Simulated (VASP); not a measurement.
# HgPd (F-43m) in VASP: further runs

Runs on HgPd. Level: PBE. Tasks: relaxation of cell and atoms.

Program: VASP 6.6.1. These are calculated values, not measurements. Logs are shortened: lines on timing, memory, paths and dates and some standing lists are left out, and cuts for length are marked.

**1. The cell of the first run**

The structure is cubic, space group F-43m (No. 216). The conventional cell has a = 5.490 Å, b = 5.490 Å, c = 5.490 Å, α = 90.00°, β = 90.00°, γ = 90.00°. Hg (site symmetry -43m) has 4 Pd at 2.38 Å within 3.1 Å. Pd (site symmetry -43m) has 4 Hg at 2.38 Å within 3.1 Å.

**2. Relaxation of cell and atoms, PBE, target pressure 15 GPa, at which the enthalpy is minimised**

File INCAR:

```
PREC = Accurate ; ENCUT = 500
EDIFF = 1E-7 ; ISMEAR = 0
SIGMA = 0.1 ; LREAL = False
LASPH = True ; NELM = 120
ALGO = Normal ; ISIF = 3
LWAVE = False ; LCHARG = False
GGA = PE ; IBRION = 2
NSW = 80 ; EDIFFG = -0.02
PSTRESS = 150.0 ; GGA_COMPAT = False
NELMIN = 4
```

File KPOINTS:

```
regular mesh
0
Gamma
  7 7 7
```

File POSCAR:

```
HgPd
1.0
    0.0000000000      2.7450000000      2.7450000000
    2.7450000000      0.0000000000      2.7450000000
    2.7450000000      2.7450000000      0.0000000000
Hg Pd
1 1
Direct
    0.0000000000      0.0000000000      0.0000000000
    0.2500000000      0.2500000000      0.2500000000
```

Potentials or basis: VASP PAW PBE potentials, release 64 (Hg, Pd).

Command:

```console
> cat potpaw_PBE.64/Hg/POTCAR potpaw_PBE.64/Pd/POTCAR > POTCAR
> mpirun -np 1 vasp_std > vasp.out
```

OUTCAR:

```text
PREC = Accurate
   ENCUT = 500
   EDIFF = 1E-7
   ISMEAR = 0
   LREAL = False
   LASPH = True
   NELM = 120
   ISIF = 3
   GGA = PE
   IBRION = 2
   NSW = 80
   EDIFFG = -0.02
   PSTRESS = 150.0
   NELMIN = 4

 ion  position               nearest neighbor table
   1  0.000  0.000  0.000-   2 2.38   2 2.38   2 2.38   2 2.38
   2  0.250  0.250  0.250-   1 2.38   1 2.38   1 2.38   1 2.38

  LATTYP: Found a face centered cubic cell.
 ALAT       =     5.4900000000

  Lattice vectors:

 A1 = (   0.0000000000,   2.7450000000,   2.7450000000)
 A2 = (   2.7450000000,   0.0000000000,   2.7450000000)
 A3 = (   2.7450000000,   2.7450000000,   0.0000000000)

Analysis of symmetry for initial positions (statically):
=====================================================================
 Subroutine PRICEL returns:
 Original cell was already a primitive cell.

 Routine SETGRP: Setting up the symmetry group for a
 face centered cubic supercell.

 Subroutine GETGRP returns: Found 24 space group operations
 (whereof 24 operations were pure point group operations)
 out of a pool of 48 trial point group operations.

The static configuration has the point symmetry T_d .

Analysis of symmetry for dynamics (positions and initial velocities):
=====================================================================
 Subroutine PRICEL returns:
 Original cell was already a primitive cell.

 Routine SETGRP: Setting up the symmetry group for a
 face centered cubic supercell.

 Subroutine GETGRP returns: Found 24 space group operations
 (whereof 24 operations were pure point group operations)
 out of a pool of 48 trial point group operations.

The dynamic configuration has the point symmetry T_d .

 Subroutine INISYM returns: Found 24 space group operations
 (whereof 24 operations are pure point group operations),
 and found     1 'primitive' translations

----------------------------------------------------------------------------------------

                                     Primitive cell

  volume of cell :      41.3673

  direct lattice vectors                    reciprocal lattice vectors
     0.000000000  2.745000000  2.745000000    -0.182149362  0.182149362  0.182149362
     2.745000000  0.000000000  2.745000000     0.182149362 -0.182149362  0.182149362
     2.745000000  2.745000000  0.000000000     0.182149362  0.182149362 -0.182149362

  length of vectors
     3.882016229  3.882016229  3.882016229     0.315491950  0.315491950  0.315491950

  position of ions in fractional coordinates (direct lattice)
     0.000000000  0.000000000  0.000000000
     0.250000000  0.250000000  0.250000000

  ion indices of the primitive-cell ions
   primitive index   ion index
                 1           1
                 2           2

----------------------------------------------------------------------------------------

 KPOINTS: regular mesh

Automatic generation of k-mesh.
 Grid dimensions read from file:
 generate k-points for:    7    7    7

 Generating k-lattice:

  Cartesian coordinates                     Fractional coordinates (reciprocal lattice)
    -0.026021337  0.026021337  0.026021337     0.142857143  0.000000000  0.000000000
     0.026021337 -0.026021337  0.026021337     0.000000000  0.142857143  0.000000000
     0.026021337  0.026021337 -0.026021337     0.000000000  0.000000000  0.142857143

  Length of vectors
     0.045070279  0.045070279  0.045070279

  Shift w.r.t. Gamma in fractional coordinates (k-lattice)
     0.000000000  0.000000000  0.000000000

 Subroutine IBZKPT returns following result:
 ===========================================

 Found     20 irreducible k-points:

 Following reciprocal coordinates:
            Coordinates               Weight
  0.000000  0.000000  0.000000      1.000000
  0.142857  0.000000  0.000000      8.000000
  0.285714  0.000000  0.000000      8.000000
  0.428571  0.000000  0.000000      8.000000
  0.142857  0.142857  0.000000      6.000000
  0.285714  0.142857  0.000000     24.000000
[... 12 lines left out ...]
 -0.428571  0.428571  0.142857     24.000000
 -0.285714  0.428571  0.142857     24.000000
   k-points           NKPTS =     20   k-points in BZ     NKDIM =     20   number of bands    NBANDS=     15
   number of dos      NEDOS =    301   number of ions     NIONS =      2
   total plane-waves  NPLWV =  21952
   dimension x,y,z NGX =    28 NGY =   28 NGZ =   28
   dimension x,y,z NGXF=    56 NGYF=   56 NGZF=   56
   ions per type =               1   1
   NGX,Y,Z   is equivalent  to a cutoff of  11.99, 11.99, 11.99 a.u.
   NGXF,Y,Z  is equivalent  to a cutoff of  23.98, 23.98, 23.98 a.u.
 SYSTEM =  unknown system
   PREC   = accura    normal or accurate (medium, high low for compatibility)
   ISTART =      0    job   : 0-new  1-cont  2-samecut
   ICHARG =      2    charge: 1-file 2-atom 10-const
   ISPIN  =      1    spin polarized calculation?
   LNONCOLLINEAR =      F non collinear calculations
   LSORBIT =      F    spin-orbit coupling
   LASPH  =      T    aspherical Exc in radial PAW
   ENCUT  =  500.0 eV  36.75 Ry    6.06 a.u.   7.08  7.08  7.08*2*pi/ulx,y,z
   NELM   =    120;   NELMIN=  4; NELMDL= -5     # of ELM steps
   EDIFF  = 0.1E-06   stopping-criterion for ELM
   LREAL  =      F    real-space projection
   EDIFFG = -.2E-01   stopping-criterion for IOM
   NSW    =     80    number of steps for IOM
   IBRION =      2    ionic relax: 0-MD 1-quasi-New 2-CG
   NFREE  =      1    steps in history (QN), initial steepest desc. (CG)
   ISIF   =      3    stress and relaxation
   ISYM   =      2    0-nonsym 1-usesym 2-fastsym
   POTIM  = 0.5000    time-step for ionic-motion
   TEBEG  =    0.0;   TEEND  =   0.0 temperature during run
   PSTRESS=  150.0 pullay stress
   NELECT =      22.0000    total number of electrons
   NUPDOWN=      -1.0000    fix difference up-down
   EMIN   =  10.00;   EMAX   =-10.00  energy-range for DOS
   EFERMI =   0.00;   METHOD = LEGACY
   ISMEAR =     0;   SIGMA  =   0.10  broadening in eV -4-tet -1-fermi 0-gaus
   EFERMI_NEDOS =   21; number of points for ismear=-14 and -15
   IALGO  =     38    algorithm
   IMIX   =      4    mixing-type and parameters
     AMIX     =   0.40;   BMIX     =  1.00
     AMIX_MAG =   1.60;   BMIX_MAG =  1.00
  volume/ion in A,a.u.               =      20.68       139.58
  Fermi-wavevector in a.u.,A,eV,Ry     =   1.326366  2.506468 23.936005  1.759247
  Thomas-Fermi vector in A             =   2.455758
   LORBIT       =      0    0 simple, 1 ext, 2 COOP (PROOUT), +10 PAW based schemes
   GGA     = PE    functional components
   LHFCALC =     F    Hartree Fock is set to
   AEXX    =    0.0000 exact exchange contribution
   IVDW    =     0    specifies the selected vdW correction
   LEPSILON=     F    determine dielectric tensor
   LRPA    =     F    only Hartree local field effects (RPA)
 conjugate gradient relaxation of ions
 non-spin polarized calculation
 Gauss-broadening in eV      SIGMA  =   0.10
  energy-cutoff  :      500.00
  volume of cell :       41.37
 maximum number of plane-waves:      1067
   NGX = 15   NGY = 15   NGZ = 15

--------------------------------------- Ionic step        1  -------------------------------------------

 number of electron      21.9999994 magnetization

 Free energy of the ion-electron system (eV)
  ---------------------------------------------------
  ext. energy  EPLUGINS =         0.00000000
  ---------------------------------------------------
  free energy    TOTEN  =        -2.72489902 eV

  energy without entropy =       -2.71614278  energy(sigma->0) =       -2.72052090

------------------------ aborting loop because EDIFF is reached ----------------------------------------

  FORCE on cell =-STRESS in cart. coord.  units (eV):
  Direction    XX          YY          ZZ          XY          YZ          ZX
  --------------------------------------------------------------------------------------
  -------------------------------------------------------------------------------------
  Total       11.0387167     11.0387167     11.0387167      0.0000000      0.0000000      0.0000000
  in kB      427.5354464    427.5354464    427.5354464      0.0000000      0.0000000      0.0000000
  external PRESSURE =     277.5354464 kB  Pullay stress =     150.0000000 kB

 VOLUME and BASIS-vectors are now :
 -----------------------------------------------------------------------------
  energy-cutoff  :      500.00
  volume of cell :       41.37
      direct lattice vectors                 reciprocal lattice vectors
     0.000000000  2.745000000  2.745000000    -0.182149362  0.182149362  0.182149362
     2.745000000  0.000000000  2.745000000     0.182149362 -0.182149362  0.182149362
     2.745000000  2.745000000  0.000000000     0.182149362  0.182149362 -0.182149362
[... 8 lines left out ...]
  FREE ENERGIE OF THE ION-ELECTRON SYSTEM (eV)
  ---------------------------------------------------
  free  energy   TOTEN  =        -2.7248990242 eV

  energy  without entropy=       -2.7161427834  energy(sigma->0) =       -2.72052090

  enthalpy is  TOTEN    =         1.1480137747 eV   P V=        3.8729127989

--------------------------------------- Ionic step        2  -------------------------------------------

 number of electron      22.0000002 magnetization

 E-fermi :   0.7715     XC(G=0):  -8.5383

 val. band max:        0.7127240771   @ k =  -0.2857   0.4286   0.1429
 cond. band min:       0.8276318885   @ k =  -0.4286   0.1429   0.0000
 fundamental gap:      0.1149078114
 Fermi energy:         0.7714603859

 k-point     1 :       0.0000    0.0000    0.0000
  band No.  band energies     occupation
      1      -5.3611      2.00000
      2      -5.3611      2.00000
      3      -5.3611      2.00000
      4      -5.2526      2.00000
      5      -5.2526      2.00000
      6      -4.5794      2.00000
      7      -0.6478      2.00000
      8      -0.6478      2.00000
      9      -0.6478      2.00000
     10      -0.0928      2.00000
     11      -0.0928      2.00000
     12       7.7838      0.00000
     13       8.4420      0.00000
     14       8.4420      0.00000
     15       8.4420      0.00000
[... 445 lines left out ...]
  FREE ENERGIE OF THE ION-ELECTRON SYSTEM (eV)
  ---------------------------------------------------
  free  energy   TOTEN  =        -3.9716228484 eV

  energy  without entropy=       -3.9631134447  energy(sigma->0) =       -3.96736815

  enthalpy is  TOTEN    =         0.6030322261 eV   P V=        4.5746550745

--------------------------------------- Ionic step        5  -------------------------------------------

 number of electron      21.9999996 magnetization

 Free energy of the ion-electron system (eV)
  ---------------------------------------------------
  ext. energy  EPLUGINS =         0.00000000
  ---------------------------------------------------
  free energy    TOTEN  =        -3.95527055 eV

  energy without entropy =       -3.94676167  energy(sigma->0) =       -3.95101611

 E-fermi :   3.0173     XC(G=0): -10.1403

 val. band max:        3.0050399059   @ k =  -0.4286   0.1429   0.0000
 cond. band min:       3.0233333005   @ k =  -0.2857   0.4286   0.1429
 fundamental gap:      0.0182933947
 Fermi energy:         3.0173112042

 k-point     1 :       0.0000    0.0000    0.0000
  band No.  band energies     occupation
      1      -3.8999      2.00000
      2      -3.8511      2.00000
      3      -3.8511      2.00000
      4      -3.8511      2.00000
      5      -3.7489      2.00000
      6      -3.7489      2.00000
      7       0.8123      2.00000
      8       0.8123      2.00000
      9       0.8123      2.00000
     10       1.8357      2.00000
     11       1.8357      2.00000
     12      12.1428      0.00000
     13      12.9055      0.00000
     14      12.9055      0.00000
     15      12.9055      0.00000
[... 362 lines left out ...]
 POSITION                                       TOTAL-FORCE (eV/Angst)
 -----------------------------------------------------------------------------------
      0.00000      0.00000      0.00000         0.000000     -0.000000     -0.000000
      1.44908      1.44908      1.44908        -0.000000      0.000000      0.000000
 -----------------------------------------------------------------------------------
    total drift:                                0.000001      0.000001      0.000001

  FREE ENERGIE OF THE ION-ELECTRON SYSTEM (eV)
  ---------------------------------------------------
  free  energy   TOTEN  =        -3.9552705491 eV

  energy  without entropy=       -3.9467616732  energy(sigma->0) =       -3.95101611

  enthalpy is  TOTEN    =         0.6027969508 eV   P V=        4.5580674999

 reached required accuracy - stopping structural energy minimisation
```

Run time: 70 s. Hardware: 1 thread of Intel Xeon 8259CL, shared host; peak memory 0.17 GiB.

What came out:

| Property | Result |
| --- | --- |
| Free energy | -3.9553 eV |
| Relaxed volume | 24.34 Å³/atom |
| Relaxed cell | a = 4.099 Å, b = 4.099 Å, c = 4.099 Å, α = 60.00°, β = 60.00°, γ = 60.00° |
| Space group after relaxing (to 0.1 Å) | F-43m (No. 216) |
| Energy change on relaxing (the run minimises the enthalpy) | -615.2 meV/atom |
| Ionic steps | 5 |
| Pressure after relaxing | 15.0 GPa |
| Band gap on the k mesh | zero (bands 11 and 12 overlap by 0.02 eV) |

The path:
| step | energy change (eV) | largest force (eV/Å) | pressure (GPa) | volume (Å³) |
| --- | --- | --- | --- | --- |
| 1 | 0.0000 | 0.0000 | 42.75 | 41.37 |
| 2 | -1.5235 | 0.0000 | -3.85 | 66.74 |
| 3 | -1.3040 | 0.0000 | 13.06 | 49.53 |
| 4 | -1.2467 | 0.0000 | 14.58 | 48.86 |
| 5 | -1.2304 | 0.0000 | 15.00 | 48.69 |

Final structure:
```
Hg Pd
1.0
     0.00000    2.89817    2.89817
     2.89817    0.00000    2.89817
     2.89817    2.89817    0.00000
Hg Pd
1 1
Direct
  0.00000 0.00000 0.00000
  0.25000 0.25000 0.25000
```

Levels at points of the mesh, in eV from the Fermi level:
| k point | band 8 | band 9 | band 10 | band 11 | band 12 | band 13 | band 14 | band 15 |
| --- | --- | --- | --- | --- | --- | --- | --- | --- |
| (0.00, 0.00, 0.00) | -2.21 | -2.21 | -1.18 | -1.18 | 9.13 | 9.89 | 9.89 | 9.89 |

Caveat: the cell is relaxed towards a set pressure, so the run minimises the enthalpy, not the energy; the volume moved by over 15 % at a fixed basis, so the end points are rough; spin-orbit coupling is left out, which moves the levels of the heavy elements.

(Continued in part 2 of 2.)

The gap in the log of VASP goes by the Fermi energy; the results here count the filled bands.